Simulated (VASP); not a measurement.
An input for the unnamed code (written as the equivalent of a VASP run, and not itself run):

Unnamed-code input:
```yaml
crystal:
  lattice:
    - [0.0000000, 2.5700000, 2.5700000]
    - [2.5700000, 0.0000000, 2.5700000]
    - [2.5700000, 2.5700000, 0.0000000]
  atoms:
    - { symbol: Li, position: [0.0000000, 0.0000000, 0.0000000] }
    - { symbol: Cl, position: [0.5048638, 0.4951362, 0.4951362] }
kpoints:
  mp_grid: { grid: [8, 8, 8] }
hamiltonian:
  xc: pbe
  pseudopotentials: { kind: paw }
scf:
  occupations: { method: gaussian, width: 0.05 }
  max_iter: 100
output: { forces: true, stress: true, eigenvalues: true }
```

Q: Write the VASP files for the same calculation (PBE).

A: One answer among several that fit: 
**POSCAR**
```
LiCl
2.570
  0.0000000000   1.0000000000   1.0000000000
  1.0000000000   0.0000000000   1.0000000000
  1.0000000000   1.0000000000   0.0000000000
Li Cl
1 1
Cart
  0.0000000000   0.0000000000   0.0000000000
  0.9902723736   1.0000000000   1.0000000000
```

**INCAR**
```
ALGO=Normal
EDIFF=1E-7
ENCUT=600
GGA=PE
ISIF=2
ISMEAR=0
LASPH=.TRUE.
LCHARG=.FALSE.
LREAL=.FALSE.
LWAVE=.FALSE.
NELM=100
PREC=Accurate
SIGMA=0.05
SYSTEM=LiCl
```

### KPOINTS
```
Regular mesh
0
G
8 8 8
```

POTCAR, in this order: Li_sv Cl (PBE.64 set). Program: vasp_std.

What does not carry over: each code has its own PAW files, so the cut-off isn't converted (ENCUT is set for VASP's; basis.ecutwfc is left out, and the unnamed code then takes the one that its files recommend); the unnamed code stops its SCF on the density residual and VASP on the energy change (EDIFF).

The compound is LiCl in the rock salt structure. This cell was strained or had an atom moved on purpose.
